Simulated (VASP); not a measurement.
# GaF (F-43m) in VASP: notebook

Aim: see how the results for GaF move with the level of theory and the settings. Levels: MS2, PBE. Tasks: band structure.

All numbers are computed with VASP 6.6.1; they aren't measurements. Logs are shortened: lines on timing, memory, paths and dates and some standing lists are left out, and cuts for length are marked.

## 1. The structure

The structure is cubic, space group F-43m (No. 216). Conventional cell: a = 5.154 Å, b = 5.154 Å, c = 5.154 Å, α = 90.00°, β = 90.00°, γ = 90.00°. Ga (site symmetry -43m) is surrounded by 4 F at 2.23 Å. F (site symmetry -43m) is surrounded by 4 Ga at 2.23 Å.

The cell was built by a generator and needn't be a form met in nature.

## 2. Band structure, MS2

File INCAR:

```
PREC     = Accurate       # precision mode
ENCUT    = 520            # plane-wave cutoff, eV
EDIFF    = 1E-7           # SCF threshold, eV
ISMEAR   = -1             # smearing method
SIGMA    = 0.05           # smearing width, eV
LREAL    = False          # projectors in reciprocal space
LASPH    = True           # aspherical terms in the spheres
NELM     = 60             # most SCF steps
ALGO     = Normal         # electronic algorithm
ISIF     = 2              # what is computed and relaxed
LWAVE    = False          # write WAVECAR
LCHARG   = False          # write CHGCAR
METAGGA  = MS2            # meta-GGA
LMIXTAU  = True
```

File KPOINTS:

```
Automatic mesh
0
Gamma
  9 9 9
```

File POSCAR:

```
GaF
1.0
    0.0000000000      2.5769602800      2.5769602800
    2.5769602800      0.0000000000      2.5769602800
    2.5769602800      2.5769602800      0.0000000000
Ga F
1 1
Direct
    0.2500000000      0.2500000000      0.2500000000
    0.0000000000      0.0000000000      0.0000000000
```

File KPOINTS_OPT:

```
path GXWKGLUWLK,UX
15
line-mode
reciprocal
 0.0000000000  0.0000000000  0.0000000000  G
 0.5000000000  0.0000000000  0.5000000000  X

 0.5000000000  0.0000000000  0.5000000000  X
 0.5000000000  0.2500000000  0.7500000000  W

 0.5000000000  0.2500000000  0.7500000000  W
 0.3750000000  0.3750000000  0.7500000000  K

 0.3750000000  0.3750000000  0.7500000000  K
 0.0000000000  0.0000000000  0.0000000000  G

 0.0000000000  0.0000000000  0.0000000000  G
 0.5000000000  0.5000000000  0.5000000000  L

 0.5000000000  0.5000000000  0.5000000000  L
 0.6250000000  0.2500000000  0.6250000000  U

 0.6250000000  0.2500000000  0.6250000000  U
 0.5000000000  0.2500000000  0.7500000000  W

 0.5000000000  0.2500000000  0.7500000000  W
 0.5000000000  0.5000000000  0.5000000000  L

 0.5000000000  0.5000000000  0.5000000000  L
 0.3750000000  0.3750000000  0.7500000000  K

 0.6250000000  0.2500000000  0.6250000000  U
 0.5000000000  0.0000000000  0.5000000000  X
```

Potentials or basis: VASP PAW PBE potentials, release 64 (Ga_d, F).

On the command line:

```console
$ cat potpaw_PBE.64/Ga_d/POTCAR potpaw_PBE.64/F/POTCAR > POTCAR
$ mpirun -np 1 vasp_std > vasp.out
```

OUTCAR:

```text
PREC = Accurate
   ENCUT = 520
   EDIFF = 1E-7
   ISMEAR = -1
   LREAL = False
   LASPH = True
   NELM = 60
   ISIF = 2
   METAGGA = MS2

 ion  position               nearest neighbor table
   1  0.250  0.250  0.250-   2 2.23   2 2.23   2 2.23   2 2.23
   2  0.000  0.000  0.000-   1 2.23   1 2.23   1 2.23   1 2.23

  LATTYP: Found a face centered cubic cell.
 ALAT       =     5.1539205600

  Lattice vectors:

 A1 = (   0.0000000000,   2.5769602800,   2.5769602800)
 A2 = (   2.5769602800,   0.0000000000,   2.5769602800)
 A3 = (   2.5769602800,   2.5769602800,   0.0000000000)

Analysis of symmetry for initial positions (statically):
=====================================================================
 Subroutine PRICEL returns:
 Original cell was already a primitive cell.

 Routine SETGRP: Setting up the symmetry group for a
 face centered cubic supercell.

 Subroutine GETGRP returns: Found 24 space group operations
 (whereof 24 operations were pure point group operations)
 out of a pool of 48 trial point group operations.

The static configuration has the point symmetry T_d .

Analysis of symmetry for dynamics (positions and initial velocities):
=====================================================================
 Subroutine PRICEL returns:
 Original cell was already a primitive cell.

 Routine SETGRP: Setting up the symmetry group for a
 face centered cubic supercell.

 Subroutine GETGRP returns: Found 24 space group operations
 (whereof 24 operations were pure point group operations)
 out of a pool of 48 trial point group operations.

The dynamic configuration has the point symmetry T_d .

 Subroutine INISYM returns: Found 24 space group operations
 (whereof 24 operations are pure point group operations),
 and found     1 'primitive' translations

----------------------------------------------------------------------------------------

                                     Primitive cell

  volume of cell :      34.2258

  direct lattice vectors                    reciprocal lattice vectors
     0.000000000  2.576960280  2.576960280    -0.194027050  0.194027050  0.194027050
     2.576960280  0.000000000  2.576960280     0.194027050 -0.194027050  0.194027050
     2.576960280  2.576960280  0.000000000     0.194027050  0.194027050 -0.194027050

  length of vectors
     3.644372178  3.644372178  3.644372178     0.336064708  0.336064708  0.336064708

  position of ions in fractional coordinates (direct lattice)
     0.250000000  0.250000000  0.250000000
     0.000000000  0.000000000  0.000000000

  ion indices of the primitive-cell ions
   primitive index   ion index
                 1           1
                 2           2

----------------------------------------------------------------------------------------

 KPOINTS: Automatic mesh

Automatic generation of k-mesh.
 Grid dimensions read from file:
 generate k-points for:    9    9    9

 Generating k-lattice:

  Cartesian coordinates                     Fractional coordinates (reciprocal lattice)
    -0.021558561  0.021558561  0.021558561     0.111111111  0.000000000  0.000000000
     0.021558561 -0.021558561  0.021558561     0.000000000  0.111111111  0.000000000
     0.021558561  0.021558561 -0.021558561     0.000000000  0.000000000  0.111111111

  Length of vectors
     0.037340523  0.037340523  0.037340523

  Shift w.r.t. Gamma in fractional coordinates (k-lattice)
     0.000000000  0.000000000  0.000000000

 Subroutine IBZKPT returns following result:
 ===========================================

 Found     35 irreducible k-points:

 Following reciprocal coordinates:
            Coordinates               Weight
  0.000000  0.000000  0.000000      1.000000
  0.111111  0.000000  0.000000      8.000000
  0.222222  0.000000  0.000000      8.000000
  0.333333  0.000000  0.000000      8.000000
  0.444444  0.000000  0.000000      8.000000
  0.111111  0.111111  0.000000      6.000000
[... 16 lines left out ...]
 -0.333333  0.333333  0.000000     12.000000
  0.444444  0.444444  0.000000      6.000000
[... 42 lines left out ...]

 E-fermi :   3.4222     XC(G=0):  -9.9842

 val. band max:        2.9257588105   @ k =  -0.4444   0.4444   0.0000
 cond. band min:       3.8883610927   @ k =  -0.4444   0.4444   0.0000
 fundamental gap:      0.9626022822
 Fermi energy:         3.4221851028

 k-point     1 :       0.0000    0.0000    0.0000
  band No.  band energies     occupation
      1     -23.2201      2.00000
      2     -11.6423      2.00000
      3     -11.6423      2.00000
      4     -11.6423      2.00000
      5     -11.5394      2.00000
      6     -11.5394      2.00000
      7      -2.8322      2.00000
      8      -2.8321      2.00000
      9      -2.8321      2.00000
     10      -2.5672      2.00000
     11       9.6940      0.00000
     12       9.6940      0.00000
     13       9.6946      0.00000
     14      14.1313      0.00000

 k-point     2 :       0.1111    0.0000    0.0000
  band No.  band energies     occupation
      1     -23.2084      2.00000
      2     -11.6370      2.00000
      3     -11.6369      2.00000
      4     -11.6299      2.00000
      5     -11.5397      2.00000
      6     -11.5397      2.00000
      7      -3.5787      2.00000
      8      -2.8607      2.00000
      9      -2.8606      2.00000
     10      -1.7041      2.00000
     11       8.7523      0.00000
     12       9.7090      0.00000
     13       9.7095      0.00000
     14      14.8502      0.00000

 k-point     3 :       0.2222    0.0000    0.0000
  band No.  band energies     occupation
      1     -23.1799      2.00000
      2     -11.6254      2.00000
      3     -11.6252      2.00000
      4     -11.5950      2.00000
      5     -11.5385      2.00000
      6     -11.5384      2.00000
      7      -4.2957      2.00000
      8      -2.9317      2.00000
      9      -2.9316      2.00000
     10      -0.6529      2.00000
     11       7.1307      0.00000
     12       9.7078      0.00000
     13       9.7083      0.00000
     14      14.4739      0.00000
[... 324 lines left out ...]
 k-point    23 :      -0.3333    0.3333    0.0000
  band No.  band energies     occupation
      1     -23.1004      2.00000
      2     -11.6023      2.00000
      3     -11.5717      2.00000
      4     -11.5495      2.00000
      5     -11.5328      2.00000
      6     -11.4775      2.00000
      7      -4.8022      2.00000
      8      -3.8867      2.00000
      9      -3.2631      2.00000
     10       2.4993      2.00000
     11       5.1583      0.00000
     12       6.5398      0.00000
     13       9.4736      0.00000
     14      12.2331      0.00000

 k-point    24 :       0.4444    0.4444    0.0000
  band No.  band energies     occupation
      1     -23.0971      2.00000
      2     -11.5929      2.00000
      3     -11.5503      2.00000
      4     -11.5503      2.00000
      5     -11.5244      2.00000
      6     -11.5167      2.00000
      7      -4.9127      2.00000
      8      -3.4746      2.00000
      9      -3.4745      2.00000
     10       2.5347      2.00000
     11       4.0807      0.00000
     12       9.2740      0.00000
     13       9.2742      0.00000
     14       9.5704      0.00000

 [... further k-points ...]
[... 5 lines left out ...]
  --------------------------------------------------------------------------------------
  -------------------------------------------------------------------------------------
  Total        2.3691742      2.3691742      2.3691742      0.0000000      0.0000000      0.0000000
  in kB      110.9058384    110.9058384    110.9058384      0.0000000      0.0000000      0.0000000
  external PRESSURE =     110.9058384 kB  Pullay stress =       0.0000000 kB

 VOLUME and BASIS-vectors are now :
 -----------------------------------------------------------------------------
  energy-cutoff  :      520.00
  volume of cell :       34.23
      direct lattice vectors                 reciprocal lattice vectors
     0.000000000  2.576960280  2.576960280    -0.194027050  0.194027050  0.194027050
     2.576960280  0.000000000  2.576960280     0.194027050 -0.194027050  0.194027050
     2.576960280  2.576960280  0.000000000     0.194027050  0.194027050 -0.194027050

 POSITION                                       TOTAL-FORCE (eV/Angst)
 -----------------------------------------------------------------------------------
      1.28848      1.28848      1.28848         0.000000      0.000000      0.000000
      0.00000      0.00000      0.00000        -0.000000     -0.000000     -0.000000
 -----------------------------------------------------------------------------------
    total drift:                               -0.000009     -0.000009     -0.000007

  FREE ENERGIE OF THE ION-ELECTRON SYSTEM (eV)
  ---------------------------------------------------
  free  energy   TOTEN  =       -10.7900205819 eV

  energy  without entropy=      -10.7900173254  energy(sigma->0) =      -10.79001895
```

Wall time 3.3 min (1 thread of Intel Xeon 6975P-C (Granite Rapids), shared host); peak memory 0.17 GiB.

Results:

```yaml
Free_energy: -10.7900 eV
Pressure: 11.1 GPa
Band_gap_on_the_k_mesh: 0.96 eV, direct
Band_gap_along_the_path: 0.74 eV, direct
```

Levels at the corners of the path, in eV from the valence-band top:
| point | band 6 | band 7 | band 8 | band 9 | band 10 | band 11 | band 12 | band 13 | band 14 |
| --- | --- | --- | --- | --- | --- | --- | --- | --- | --- |
| Γ | -14.47 | -5.77 | -5.77 | -5.77 | -5.50 | 6.76 | 6.76 | 6.76 | 11.20 |
| X | -14.45 | -7.87 | -6.43 | -6.43 | 0.00 | 0.74 | 6.34 | 6.34 | 6.54 |
| X | -14.45 | -7.87 | -6.43 | -6.43 | 0.00 | 0.74 | 6.34 | 6.34 | 6.54 |
| W | -14.41 | -7.69 | -6.68 | -6.56 | -0.01 | 2.09 | 4.08 | 4.95 | 10.00 |
| W | -14.41 | -7.69 | -6.68 | -6.56 | -0.01 | 2.09 | 4.08 | 4.95 | 10.00 |
| K | -14.42 | -7.75 | -6.79 | -6.29 | -0.16 | 1.70 | 4.04 | 6.44 | 8.50 |
| K | -14.42 | -7.75 | -6.79 | -6.29 | -0.16 | 1.70 | 4.04 | 6.44 | 8.50 |
| Γ | -14.47 | -5.77 | -5.77 | -5.77 | -5.50 | 6.76 | 6.76 | 6.76 | 11.20 |
| Γ | -14.47 | -5.77 | -5.77 | -5.77 | -5.50 | 6.76 | 6.76 | 6.76 | 11.20 |
| L | -14.44 | -8.09 | -6.00 | -6.00 | -1.67 | 1.64 | 6.62 | 6.62 | 10.71 |
| L | -14.44 | -8.09 | -6.00 | -6.00 | -1.67 | 1.64 | 6.62 | 6.62 | 10.71 |
| U | -14.42 | -7.75 | -6.79 | -6.29 | -0.16 | 1.70 | 4.04 | 6.44 | 8.50 |
| U | -14.42 | -7.75 | -6.79 | -6.29 | -0.16 | 1.70 | 4.04 | 6.44 | 8.50 |
| W | -14.41 | -7.69 | -6.68 | -6.56 | -0.01 | 2.09 | 4.08 | 4.95 | 10.00 |
| W | -14.41 | -7.69 | -6.68 | -6.56 | -0.01 | 2.09 | 4.08 | 4.95 | 10.00 |
| L | -14.44 | -8.09 | -6.00 | -6.00 | -1.67 | 1.64 | 6.62 | 6.62 | 10.71 |
| L | -14.44 | -8.09 | -6.00 | -6.00 | -1.67 | 1.64 | 6.62 | 6.62 | 10.71 |
| K | -14.42 | -7.75 | -6.79 | -6.29 | -0.16 | 1.70 | 4.04 | 6.44 | 8.50 |
| U | -14.42 | -7.75 | -6.79 | -6.29 | -0.16 | 1.70 | 4.04 | 6.44 | 8.50 |
| X | -14.45 | -7.87 | -6.43 | -6.43 | 0.00 | 0.74 | 6.34 | 6.34 | 6.54 |

Caveat: the PAW data sets were made with another functional, which shifts forces and pressure a little; the mesh misses the band edges, which the band path finds closer together.

## 3. Band structure, PBE

POSCAR is that of step 2.

File INCAR.step1:

```
SYSTEM = GaF
  ALGO = Normal
  EDIFF = 1E-7
  ENCUT = 500
  GGA = PE
  ISIF = 2
  ISMEAR = -1
  LASPH = .TRUE.
  LCHARG = .TRUE.
  LREAL = .FALSE.
  LWAVE = .FALSE.
  NELM = 80
  PREC = Accurate
  SIGMA = 0.05
```

File KPOINTS.step1:

```
k-points
0
G
  9 9 9
  0 0 0
```

File INCAR.step2:

```
SYSTEM = GaF
  ALGO = Normal
  EDIFF = 1E-7
  ENCUT = 500
  GGA = PE
  ICHARG = 11
  ISIF = 2
  ISMEAR = 0
  LASPH = .TRUE.
  LCHARG = .FALSE.
  LREAL = .FALSE.
  LWAVE = .FALSE.
  NELM = 80
  PREC = Accurate
  SIGMA = 0.05
```

File KPOINTS.step2:

```
path GXWKGLUWLK,UX
15
line-mode
reciprocal
 0.0000000000  0.0000000000  0.0000000000  G
 0.5000000000  0.0000000000  0.5000000000  X

 0.5000000000  0.0000000000  0.5000000000  X
 0.5000000000  0.2500000000  0.7500000000  W

 0.5000000000  0.2500000000  0.7500000000  W
 0.3750000000  0.3750000000  0.7500000000  K

 0.3750000000  0.3750000000  0.7500000000  K
 0.0000000000  0.0000000000  0.0000000000  G

 0.0000000000  0.0000000000  0.0000000000  G
 0.5000000000  0.5000000000  0.5000000000  L

 0.5000000000  0.5000000000  0.5000000000  L
 0.6250000000  0.2500000000  0.6250000000  U

 0.6250000000  0.2500000000  0.6250000000  U
 0.5000000000  0.2500000000  0.7500000000  W

 0.5000000000  0.2500000000  0.7500000000  W
 0.5000000000  0.5000000000  0.5000000000  L

 0.5000000000  0.5000000000  0.5000000000  L
 0.3750000000  0.3750000000  0.7500000000  K

 0.6250000000  0.2500000000  0.6250000000  U
 0.5000000000  0.0000000000  0.5000000000  X
```

Potentials or basis: VASP PAW PBE potentials, release 64 (Ga, F).

On the command line:

```console
$ cat potpaw_PBE.64/Ga/POTCAR potpaw_PBE.64/F/POTCAR > POTCAR
$ cp INCAR.step1 INCAR
$ cp KPOINTS.step1 KPOINTS
$ mpirun -np 1 vasp_std > vasp.out
$ cp INCAR.step2 INCAR
$ cp KPOINTS.step2 KPOINTS
$ mpirun -np 1 vasp_std > vasp.out
```

It took 14 s on 1 thread of Intel Xeon 6975P-C (Granite Rapids), shared host; peak memory 0.18 GiB.

The run converged. Its results:

* Band gap on the k mesh: 0.98 eV, direct
* Band gap along the path: 0.76 eV, direct

Levels at the corners of the path, in eV from the valence-band top:
| point | band 2 | band 3 | band 4 | band 5 | band 6 | band 7 | band 8 | band 9 |
| --- | --- | --- | --- | --- | --- | --- | --- | --- |
| Γ | -5.64 | -5.64 | -5.64 | -5.40 | 6.67 | 6.67 | 6.67 | 11.24 |
| X | -7.75 | -6.26 | -6.26 | 0.00 | 0.76 | 6.25 | 6.25 | 6.60 |
| X | -7.75 | -6.26 | -6.26 | 0.00 | 0.76 | 6.25 | 6.25 | 6.60 |
| W | -7.54 | -6.54 | -6.39 | -0.01 | 2.10 | 4.03 | 4.95 | 9.94 |
| W | -7.54 | -6.54 | -6.39 | -0.01 | 2.10 | 4.03 | 4.95 | 9.94 |
| K | -7.61 | -6.63 | -6.13 | -0.15 | 1.71 | 4.03 | 6.36 | 8.48 |
| K | -7.61 | -6.63 | -6.13 | -0.15 | 1.71 | 4.03 | 6.36 | 8.48 |
| Γ | -5.64 | -5.64 | -5.64 | -5.40 | 6.67 | 6.67 | 6.67 | 11.24 |
| Γ | -5.64 | -5.64 | -5.64 | -5.40 | 6.67 | 6.67 | 6.67 | 11.24 |
| L | -7.93 | -5.86 | -5.86 | -1.64 | 1.67 | 6.53 | 6.53 | 10.73 |
| L | -7.93 | -5.86 | -5.86 | -1.64 | 1.67 | 6.53 | 6.53 | 10.73 |
| U | -7.61 | -6.63 | -6.13 | -0.15 | 1.71 | 4.03 | 6.36 | 8.48 |
| U | -7.61 | -6.63 | -6.13 | -0.15 | 1.71 | 4.03 | 6.36 | 8.48 |
| W | -7.54 | -6.54 | -6.39 | -0.01 | 2.10 | 4.03 | 4.95 | 9.94 |
| W | -7.54 | -6.54 | -6.39 | -0.01 | 2.10 | 4.03 | 4.95 | 9.94 |
| L | -7.93 | -5.86 | -5.86 | -1.64 | 1.67 | 6.53 | 6.53 | 10.73 |
| L | -7.93 | -5.86 | -5.86 | -1.64 | 1.67 | 6.53 | 6.53 | 10.73 |
| K | -7.61 | -6.63 | -6.13 | -0.15 | 1.71 | 4.03 | 6.36 | 8.48 |
| U | -7.61 | -6.63 | -6.13 | -0.15 | 1.71 | 4.03 | 6.36 | 8.48 |
| X | -7.75 | -6.26 | -6.26 | 0.00 | 0.76 | 6.25 | 6.25 | 6.60 |

Caveat: the log is that of the step along the path at fixed density, whose energy, stress, charges and moments have no meaning; the mesh misses the band edges, which the band path finds closer together.

## 4. Band structure, PBE

File INCAR:

```
PREC = Accurate
ENCUT = 520
EDIFF = 1E-7
ISMEAR = -1
SIGMA = 0.05
LREAL = F
LASPH = T
NELM = 60
ALGO = Normal
ISIF = 2
LWAVE = F
LCHARG = F
GGA = PE
NBANDS = 17
```

File KPOINTS:

```
regular mesh
0
Gamma
  9 9 9
```

POSCAR is that of step 3.

KPOINTS_OPT is that of step 2.

Potentials or basis: VASP PAW PBE potentials, release 64 (Ga_d, F).

On the command line:

```console
$ cat potpaw_PBE.64/Ga_d/POTCAR potpaw_PBE.64/F/POTCAR > POTCAR
$ mpirun -np 1 vasp_std > vasp.out
```

Wall time 27 s (1 thread of Intel Xeon 6975P-C (Granite Rapids), shared host); peak memory 0.17 GiB.

The run converged. Its results:

* Free energy: -7.1138 eV
* Pressure: 14.5 GPa
* Band gap on the k mesh: 1.01 eV, direct
* Band gap along the path: 0.78 eV, direct

Levels at the corners of the path, in eV from the valence-band top:
```
point  band 8  band 9  band 10  band 11  band 12  band 13
    Γ   -5.58   -5.58    -5.38     6.67     6.67     6.67
    X   -6.25   -6.25     0.00     0.78     6.26     6.26
    X   -6.25   -6.25     0.00     0.78     6.26     6.26
    W   -6.50   -6.38    -0.01     2.13     4.04     4.96
    W   -6.50   -6.38    -0.01     2.13     4.04     4.96
    K   -6.61   -6.11    -0.15     1.74     4.04     6.37
    K   -6.61   -6.11    -0.15     1.74     4.04     6.37
    Γ   -5.58   -5.58    -5.38     6.67     6.67     6.67
    Γ   -5.58   -5.58    -5.38     6.67     6.67     6.67
    L   -5.82   -5.82    -1.63     1.69     6.54     6.54
    L   -5.82   -5.82    -1.63     1.69     6.54     6.54
    U   -6.61   -6.11    -0.15     1.74     4.04     6.37
    U   -6.61   -6.11    -0.15     1.74     4.04     6.37
    W   -6.50   -6.38    -0.01     2.13     4.04     4.96
    W   -6.50   -6.38    -0.01     2.13     4.04     4.96
    L   -5.82   -5.82    -1.63     1.69     6.54     6.54
    L   -5.82   -5.82    -1.63     1.69     6.54     6.54
    K   -6.61   -6.11    -0.15     1.74     4.04     6.37
    U   -6.61   -6.11    -0.15     1.74     4.04     6.37
    X   -6.25   -6.25     0.00     0.78     6.26     6.26
```

Caveat: the mesh misses the band edges, which the band path finds closer together.

## 5. The runs side by side

```csv
level,potentials or basis,cutoff (eV),gap on the mesh (eV),pressure (GPa)
MS2,"VASP PAW PBE potentials, release 64 (Ga_d, F)",520,0.96,11.1
PBE,"VASP PAW PBE potentials, release 64 (Ga, F)",500,0.98,-
PBE,"VASP PAW PBE potentials, release 64 (Ga_d, F)",520,1.01,14.5
```

Alike in all rows: task band structure; no spin polarisation; cell as given; k mesh 9 × 9 × 9; smearing fermi-dirac 0.05 eV.

Caveats: the mesh misses the band edges, which the band path finds closer together; the PAW data sets were made with another functional, which shifts forces and pressure a little (some runs).

Total energies depend on the potentials used, so only differences within one code and one set of settings carry meaning.
